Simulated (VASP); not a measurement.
These are LDA (Ceperley-Alder, Perdew-Zunger), VASP's LDA PAW potentials (set 64) (plane waves; VASP) values and carry that method's errors.

The input files of a VASP run:

**INCAR**
```
! general
SYSTEM  = ZrB2
PREC    = Accurate
ENCUT   = 520
LREAL   = F
LASPH   = T
ICHARG  = 11

! electronic loop
EDIFF   = 1E-7
NELM    = 100
ALGO    = Normal
LMAXMIX = 4

! smearing
ISMEAR  = 0
SIGMA   = 0.05

! output
LWAVE   = F
LCHARG  = F
LORBIT  = 11
```

**POSCAR**
```
ZrB2
1.0
  1.5670236369  -2.7141650098   0.0000000000
  1.5670236369   2.7141650098   0.0000000000
  0.0000000000   0.0000000000   3.4939325552
Zr B
1 2
Cartesian
  0.0000000000   0.0000000000   0.0000000000
  1.5670236369   0.9047234794   1.7469662776
  1.5670236369  -0.9047234794   1.7469662776
```

KPOINTS:
```
k-points along high-symmetry lines
10
Line-mode
Reciprocal
  0.000000   0.000000   0.000000 ! GAMMA
 -0.000000   0.500000   0.000000 ! M

 -0.000000   0.500000   0.000000 ! M
 -0.333333   0.666667   0.000000 ! K

 -0.333333   0.666667   0.000000 ! K
  0.000000   0.000000   0.000000 ! GAMMA

  0.000000   0.000000   0.000000 ! GAMMA
  0.000000   0.000000   0.500000 ! A

  0.000000   0.000000   0.500000 ! A
 -0.000000   0.500000   0.500000 ! L

 -0.000000   0.500000   0.500000 ! L
 -0.333333   0.666667   0.500000 ! H

 -0.333333   0.666667   0.500000 ! H
  0.000000   0.000000   0.500000 ! A

 -0.000000   0.500000   0.500000 ! L
 -0.000000   0.500000   0.000000 ! M

 -0.333333   0.666667   0.500000 ! H
 -0.333333   0.666667   0.000000 ! K
```

POTCAR, in this order: Zr_sv B (LDA.64 set). Program: vasp_std. Read from the step before: CHGCAR.

The run wrote:

File OUTCAR:
```
 ion  position               nearest neighbor table
   1  0.000  0.000  0.000-   2 2.52   3 2.52   2 2.52   3 2.52   3 2.52   3 2.52   2 2.52   2 2.52
                             3 2.52   3 2.52   2 2.52   2 2.52
   2  0.333  0.667  0.500-   3 1.81   3 1.81   3 1.81   1 2.52   1 2.52   1 2.52   1 2.52   1 2.52
                             1 2.52
   3  0.667  0.333  0.500-   2 1.81   2 1.81   2 1.81   1 2.52   1 2.52   1 2.52   1 2.52   1 2.52
                             1 2.52
  LATTYP: Found a hexagonal cell.
 ALAT       =     3.1340476670
 C/A-ratio  =     1.1148307002
 Subroutine PRICEL returns:
 Original cell was already a primitive cell.
 Subroutine GETGRP returns: Found 24 space group operations
The static configuration has the point symmetry D_6h.
The dynamic configuration has the point symmetry D_6h.
 Subroutine INISYM returns: Found 24 space group operations
   k-points           NKPTS =     90   k-points in BZ     NKDIM =     90   number of bands    NBANDS=     13
   number of dos      NEDOS =    301   number of ions     NIONS =      3
   total plane-waves  NPLWV =  16128
   dimension x,y,z NGX =    24 NGY =   24 NGZ =   28
   dimension x,y,z NGXF=    48 NGYF=   48 NGZF=   56
   ions per type =               1   2
   PREC   = accura    normal or accurate (medium, high low for compatibility)
   ISTART =      0    job   : 0-new  1-cont  2-samecut
   ICHARG =     11    charge: 1-file 2-atom 10-const
   ISPIN  =      1    spin polarized calculation?
   LNONCOLLINEAR =      F non collinear calculations
   LSORBIT =      F    spin-orbit coupling
   INIWAV =      1    electr: 0-lowe 1-rand  2-diag
   ENCUT  =  520.0 eV  38.22 Ry    6.18 a.u.   5.83  5.83  6.50*2*pi/ulx,y,z
   NELM   =    100;   NELMIN=  2; NELMDL= -5     # of ELM steps
   EDIFF  = 0.1E-06   stopping-criterion for ELM
   LREAL  =      F    real-space projection
   NLSPLINE    = F    spline interpolate recip. space projectors
   LMAXMIX     =    4 max onsite mixed and CHGCAR
   VOSKOWN=      0    Vosko Wilk Nusair interpolation
   EDIFFG = 0.1E-05   stopping-criterion for IOM
   NSW    =      0    number of steps for IOM
   NBLOCK =      1;   KBLOCK =      1    inner block; outer block
   IBRION =     -1    ionic relax: 0-MD 1-quasi-New 2-CG
...
```

**OSZICAR**
```
       N       E                     dE             d eps       ncg     rms          rms(c)
DAV:   1     0.113151677526E+03    0.11315E+03   -0.10107E+04  2340   0.139E+03
DAV:   2    -0.208940692970E+02   -0.13405E+03   -0.13001E+03  2748   0.343E+02
DAV:   3    -0.264075693114E+02   -0.55135E+01   -0.53954E+01  3773   0.590E+01
DAV:   4    -0.265105845723E+02   -0.10302E+00   -0.10294E+00  2793   0.782E+00
DAV:   5    -0.265141983129E+02   -0.36137E-02   -0.36135E-02  3606   0.984E-01
DAV:   6    -0.265142265553E+02   -0.28242E-04   -0.28242E-04  2875   0.995E-02
DAV:   7    -0.265142269478E+02   -0.39252E-06   -0.39258E-06  3524   0.908E-03
DAV:   8    -0.265142269502E+02   -0.23365E-08   -0.23865E-08  2124   0.939E-04
   1 F= -.26514227E+02 E0= -.26512890E+02  d E =-.267395E-02
```

OUTCAR:
```
 val. band max:       11.1773996714   @ k =  -0.0000   0.0000   0.5000

 cond. band min:      11.2030908495   @ k =   0.0000   0.0000   0.2778



 k-point     1 :       0.0000    0.0000    0.0000
  band No.  band energies     occupation
      1     -37.3891      2.00000
      2     -15.7555      2.00000
      3     -15.1332      2.00000
      4     -15.1332      2.00000
      5      -1.8713      2.00000
      6       8.1544      2.00000
      7       8.1544      2.00000
      8       8.1768      2.00000
      9       8.5665      2.00000
     10      14.3767      0.00000
     11      14.3767      0.00000
     12      15.1599      0.00000
     13      15.1599      0.00000

 k-point     2 :       0.0000    0.0556    0.0000
  band No.  band energies     occupation
      1     -37.3851      2.00000
      2     -15.7495      2.00000
      3     -15.1682      2.00000
      4     -15.1407      2.00000
      5      -1.8071      2.00000
      6       7.9724      2.00000
      7       8.1595      2.00000
      8       8.2408      2.00000
      9       8.4875      2.00000
     10      14.3351      0.00000
     11      14.4887      0.00000
     12      14.6918      0.00000
     13      14.8451      0.00000

 k-point     3 :       0.0000    0.1111    0.0000
  band No.  band energies     occupation
      1     -37.3732      2.00000
      2     -15.7323      2.00000
      3     -15.2678      2.00000
      4     -15.1623      2.00000
      5      -1.6185      2.00000
      6       7.4882      2.00000
      7       8.1669      2.00000
      8       8.2769      2.00000
      9       8.4138      2.00000
     10      13.9646      0.00000
     11      14.2185      0.00000
     12      14.4648      0.00000
     13      14.7561      0.00000

 k-point     4 :       0.0000    0.1667    0.0000
  band No.  band energies     occupation
      1     -37.3551      2.00000
      2     -15.7058      2.00000
      3     -15.4172      2.00000
      4     -15.1952      2.00000
...
```

The density is held fixed in this step, so its total energy and stress have no physical meaning.

The run finds a metal: the "val. band max" and "cond. band min" lines give only the highest filled and lowest empty states among the sampled k-points, and their difference is not a band gap.

The compound is ZrB2 in the AlB2 type structure. It was relaxed first.
